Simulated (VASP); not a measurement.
OSZICAR of a VASP run on Mo32Se64:

OSZICAR:
```
       N       E                     dE             d eps       ncg     rms          rms(c)
DAV:   1     0.431494283087E+04    0.43149E+04   -0.23116E+05   692   0.123E+03
DAV:   2    -0.255781219677E+02   -0.43405E+04   -0.41247E+04  1048   0.279E+02
DAV:   3    -0.633105455819E+03   -0.60753E+03   -0.58866E+03   840   0.100E+02
DAV:   4    -0.667643055756E+03   -0.34538E+02   -0.34273E+02   944   0.230E+01
DAV:   5    -0.668970284959E+03   -0.13272E+01   -0.13209E+01   992   0.432E+00    0.819E+01
RMM:   6    -0.644966564833E+03    0.24004E+02   -0.34089E+02   770   0.176E+01    0.223E+01
RMM:   7    -0.630667310219E+03    0.14299E+02   -0.75072E+01   710   0.998E+00    0.208E+01
RMM:   8    -0.629557478100E+03    0.11098E+01   -0.22781E+01   699   0.579E+00    0.402E+00
RMM:   9    -0.629656916624E+03   -0.99439E-01   -0.76978E+00   756   0.268E+00    0.277E+00
RMM:  10    -0.629534994467E+03    0.12192E+00   -0.11510E+00   770   0.112E+00    0.118E+00
RMM:  11    -0.629549563029E+03   -0.14569E-01   -0.34038E-01   797   0.618E-01    0.617E-01
RMM:  12    -0.629558681509E+03   -0.91185E-02   -0.99602E-02   881   0.268E-01    0.337E-01
RMM:  13    -0.629559672735E+03   -0.99123E-03   -0.18753E-02   774   0.127E-01    0.142E-01
RMM:  14    -0.629560064050E+03   -0.39132E-03   -0.64671E-03   873   0.678E-02    0.561E-02
RMM:  15    -0.629560164387E+03   -0.10034E-03   -0.16118E-03   851   0.292E-02    0.242E-02
RMM:  16    -0.629560172616E+03   -0.82288E-05   -0.32671E-04   742   0.177E-02    0.940E-03
RMM:  17    -0.629560170563E+03    0.20526E-05   -0.13727E-04   679   0.106E-02    0.103E-02
RMM:  18    -0.629560171630E+03   -0.10676E-05   -0.40224E-05   493   0.611E-03
   1 F= -.62956017E+03 E0= -.62956017E+03  d E =-.629560E+03
       N       E                     dE             d eps       ncg     rms          rms(c)
DAV:   1    -0.636645360015E+03   -0.70852E+01   -0.58140E+02   740   0.306E+01    0.185E+01
RMM:   2    -0.638978170617E+03   -0.23328E+01   -0.30304E+01   694   0.759E+00    0.794E+00
RMM:   3    -0.639368058504E+03   -0.38989E+00   -0.37124E+00   727   0.286E+00    0.588E+00
RMM:   4    -0.639392876360E+03   -0.24818E-01   -0.65686E-01   715   0.120E+00    0.432E-01
RMM:   5    -0.639400718007E+03   -0.78416E-02   -0.19459E-01   789   0.567E-01    0.565E-01
RMM:   6    -0.639403821403E+03   -0.31034E-02   -0.46247E-02   866   0.238E-01    0.424E-01
RMM:   7    -0.639403918109E+03   -0.96706E-04   -0.84506E-03   739   0.111E-01    0.462E-02
RMM:   8    -0.639404016584E+03   -0.98475E-04   -0.24320E-03   833   0.556E-02    0.367E-02
RMM:   9    -0.639404046910E+03   -0.30326E-04   -0.74447E-04   785   0.273E-02    0.361E-02
RMM:  10    -0.639404055762E+03   -0.88514E-05   -0.15986E-04   704   0.136E-02    0.154E-02
RMM:  11    -0.639404060381E+03   -0.46198E-05   -0.39513E-05   466   0.622E-03
   2 F= -.63940406E+03 E0= -.63940406E+03  d E =-.984389E+01
       N       E                     dE             d eps       ncg     rms          rms(c)
DAV:   1    -0.640172482061E+03   -0.76843E+00   -0.18815E+02   792   0.175E+01    0.100E+01
RMM:   2    -0.640899695997E+03   -0.72721E+00   -0.96112E+00   692   0.431E+00    0.535E+00
RMM:   3    -0.641027717412E+03   -0.12802E+00   -0.12392E+00   731   0.164E+00    0.354E+00
RMM:   4    -0.641039589855E+03   -0.11872E-01   -0.21429E-01   726   0.678E-01    0.303E-01
RMM:   5    -0.641042089486E+03   -0.24996E-02   -0.64346E-02   801   0.332E-01    0.361E-01
RMM:   6    -0.641042999461E+03   -0.90997E-03   -0.13037E-02   856   0.132E-01    0.252E-01
RMM:   7    -0.641042940574E+03    0.58887E-04   -0.29706E-03   721   0.682E-02    0.285E-02
RMM:   8    -0.641042984830E+03   -0.44256E-04   -0.77725E-04   827   0.327E-02    0.295E-02
RMM:   9    -0.641042963033E+03    0.21796E-04   -0.24033E-04   722   0.162E-02    0.939E-03
RMM:  10    -0.641042974622E+03   -0.11589E-04   -0.57261E-05   544   0.892E-03    0.416E-03
RMM:  11    -0.641042974009E+03    0.61387E-06   -0.11621E-05   406   0.423E-03
   3 F= -.64104297E+03 E0= -.64104297E+03  d E =-.114828E+02
```

### Question
Which electronic solver shows in the log?

### Answer
It is blocked Davidson (ALGO = Normal, or the opening steps of other solvers) and then RMM-DIIS (ALGO = Fast or VeryFast). The INCAR had ALGO = Fast.

### Question
Can the final energy be trusted as converged?

### Answer
The calculation finished and met its thresholds. It stopped with EDIFF = 1E-5, NELM = 100, NSW = 20 and EDIFFG = -0.03 after 3 ionic steps (PBE GGA, plane waves, VASP's PBE PAW potentials (set 64)). The supercell is sampled at Γ alone, which is coarse: total energies, pressure and levels can be off, energies of defects by several tenths of an eV.

The cell is a supercell, built from a database entry that may be metastable or hypothetical.
